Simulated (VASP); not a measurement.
These are PBE GGA, VASP's PBE PAW potentials (set 64) (plane waves; VASP) values and carry that method's errors.

VASP ran on this input.

### KPOINTS
```
Automatic mesh
0
Gamma
10 10 10
0 0 0
```

**INCAR**
```
EDIFF = 1E-7   ! SCF stop (eV)
SYSTEM = LiH
LASPH = .TRUE.   ! aspherical one-centre terms
ALGO = Normal
SIGMA = 0.05   ! width (eV)
LCHARG = .FALSE.
ISIF = 2   ! forces and stress, cell fixed
PREC = Accurate
LWAVE = .FALSE.
GGA = PE
NELM = 100   ! most electronic steps
ISMEAR = 0   ! Gaussian
ENCUT = 600
LREAL = .FALSE.   ! projection in real space or not
```

### POSCAR
```
LiH
1
    0.0000000000     2.0291750467     2.0291750467
    1.9991872381     0.0000000000     2.0291750467
    1.9991872381     2.0291750467     0.0000000000
Li H
1 1
Direct
  0.0000000000   0.0000000000   0.0000000000
  0.5000000000   0.5000000000   0.5000000000
```

POTCAR, in this order: Li_sv H (PBE.64 set). Program: vasp_std.

The run wrote:

OSZICAR:
```
       N       E                     dE             d eps       ncg     rms          rms(c)
DAV:   1    -0.999422994734E+00   -0.99942E+00   -0.15329E+03  1260   0.657E+02
DAV:   2    -0.626866962192E+01   -0.52692E+01   -0.51823E+01  1752   0.709E+01
DAV:   3    -0.636686981316E+01   -0.98200E-01   -0.98200E-01  1452   0.959E+00
DAV:   4    -0.636791300405E+01   -0.10432E-02   -0.10432E-02  1722   0.859E-01
DAV:   5    -0.636791772072E+01   -0.47167E-05   -0.47167E-05  1488   0.460E-02    0.287E+00
DAV:   6    -0.618469162052E+01    0.18323E+00   -0.15735E-01  1410   0.181E+00    0.144E+00
DAV:   7    -0.612383887254E+01    0.60853E-01   -0.20695E-01  1590   0.231E+00    0.222E-01
DAV:   8    -0.612576515491E+01   -0.19263E-02   -0.55558E-03  1428   0.663E-01    0.444E-02
DAV:   9    -0.612571281837E+01    0.52337E-04   -0.23414E-04  1788   0.924E-02    0.102E-02
DAV:  10    -0.612570994487E+01    0.28735E-05   -0.66078E-06  1398   0.239E-02    0.283E-03
DAV:  11    -0.612570911941E+01    0.82546E-06   -0.49384E-07  1824   0.564E-03    0.682E-04
DAV:  12    -0.612570780832E+01    0.13111E-05   -0.14122E-08   726   0.152E-03    0.885E-04
DAV:  13    -0.612570847167E+01   -0.66335E-06   -0.18515E-08   612   0.993E-04    0.534E-05
DAV:  14    -0.612570851797E+01   -0.46297E-07   -0.10880E-09   612   0.343E-04
   1 F= -.61257085E+01 E0= -.61257085E+01  d E =-.842626E-30
```

File OUTCAR:
```
------------------------ aborting loop because EDIFF is reached ----------------------------------------
  FORCE on cell =-STRESS in cart. coord.  units (eV):
  Direction    XX          YY          ZZ          XY          YZ          ZX
  --------------------------------------------------------------------------------------
  Total       -0.0376698     -0.1376268     -0.1376268      0.0000000      0.0000000     -0.0000000
  in kB       -3.6659090    -13.3934040    -13.3934040      0.0000000      0.0000000     -0.0000000
  external PRESSURE =     -10.1509057 kB  Pullay stress =       0.0000000 kB
  volume of cell :       16.46
      direct lattice vectors                 reciprocal lattice vectors
     0.000000000  2.029175047  2.029175047    -0.250101637  0.246405553  0.246405553
     1.999187238  0.000000000  2.029175047     0.250101637 -0.246405553  0.246405553
     1.999187238  2.029175047  0.000000000     0.250101637  0.246405553 -0.246405553
  FREE ENERGIE OF THE ION-ELECTRON SYSTEM (eV)
  ---------------------------------------------------
  free  energy   TOTEN  =        -6.1257085180 eV

  energy  without entropy=       -6.1257085180  energy(sigma->0) =       -6.12570852
```
(Selected blocks of OUTCAR.)

File OUTCAR:
```
 val. band max:        0.0627369289   @ k =   0.0000   0.5000   0.5000

 cond. band min:       2.9176495516   @ k =   0.5000   0.5000   0.0000


 Fermi energy:         0.4460544600

 k-point     1 :       0.0000    0.0000    0.0000
  band No.  band energies     occupation
      1     -44.3209      2.00000
      2      -5.3608      2.00000
      3      15.7844      0.00000
      4      17.5705      0.00000
      5      17.6971      0.00000
      6      17.6971      0.00000

 k-point     2 :       0.1000   -0.0000   -0.0000
  band No.  band energies     occupation
      1     -44.3169      2.00000
      2      -5.1857      2.00000
      3      14.3773      0.00000
      4      16.6460      0.00000
      5      17.2638      0.00000
      6      17.2868      0.00000

 k-point     3 :       0.2000   -0.0000   -0.0000
  band No.  band energies     occupation
      1     -44.3063      2.00000
      2      -4.6732      2.00000
      3      11.2038      0.00000
      4      15.3763      0.00000
      5      16.6239      0.00000
      6      16.7007      0.00000

 k-point     4 :       0.3000   -0.0000   -0.0000
  band No.  band energies     occupation
      1     -44.2932      2.00000
      2      -3.8833      2.00000
      3       8.1097      0.00000
      4      14.3474      0.00000
      5      16.2054      0.00000
      6      16.3762      0.00000

 k-point     5 :       0.4000   -0.0000   -0.0000
  band No.  band energies     occupation
      1     -44.2825      2.00000
      2      -3.0140      2.00000
      3       5.7854      0.00000
      4      13.6774      0.00000
      5      16.1080      0.00000
      6      16.3638      0.00000

 k-point     6 :       0.5000   -0.0000   -0.0000
  band No.  band energies     occupation
      1     -44.2786      2.00000
      2      -2.5775      2.00000
      3       4.8554      0.00000
      4      13.4460      0.00000
      5      16.1467      0.00000
      6      16.4481      0.00000
...
```

The compound is LiH in the rock salt structure. This cell was strained or had an atom moved on purpose.
